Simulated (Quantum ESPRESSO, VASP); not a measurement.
**One structure in several programs: Ho (P6_3/mmc, 2 atoms in the cell)**

Self-consistent single point.

```yaml
crystal:
  lattice:
    - [1.79000, -3.10037, 0.00000]
    - [1.79000, 3.10037, 0.00000]
    - [0.00000, 0.00000, 5.62000]
  atoms:
    - { symbol: Ho, position: [0.33333, 0.66667, 0.25000], spin: 4.0 }
    - { symbol: Ho, position: [0.66667, 0.33333, 0.75000], spin: 4.0 }
```
(The spins are starting values, not results.)

Shared settings, as Quantum ESPRESSO writes them: occupations = smearing; smearing = gauss; degauss = 0.0147 Ry; nspin = 2; K_POINTS = automatic 5 5 3 0 0 0. Potentials and cutoffs stand in the table.

```csv
code,model,pressure (GPa),size of the net moment (μB/atom),cutoff
Quantum ESPRESSO,"PBE, SSSP 1.1.2 efficiency (PBE) pseudopotentials",0.67,3.23,50 Ry
VASP,"PBE, VASP's PBE PAW potentials (set 64)",1.75,3.68,300 eV
```

The net moments differ, which can mean other magnetic states; other values may part for that reason too.

On Quantum ESPRESSO's run: spin-orbit coupling is off. The magnetic order is the one reached from the typed start; others were not searched systematically. With U or open f shells several self-consistent states can exist. The f electrons are in the valence without U or exact exchange, which can misplace them near the Fermi level. Spin-orbit terms, which matter for f shells, are left out. The net moments in the table are spin moments alone, without holmium's large orbital part, and both runs are ferromagnetic, whereas real holmium orders in a spiral at low temperature.

The spread over the programs that give each value: pressure within 1.08 GPa; size of the net moment within 0.45 μB/atom.

On the base mesh (7 7 4 0 0 0) the same programs gave: Quantum ESPRESSO pressure 0.57 GPa; VASP pressure 1.69 GPa.

VASP's run is marked for a possible Pulay error in its stress at this cutoff; no cutoff test was made.

The starting cell has typed, rounded lattice constants, without a prior relaxation at this level.

Left out of this page: unnamed code (with a known weakness of the program); FLEUR (not drawn, or without a comparable value).
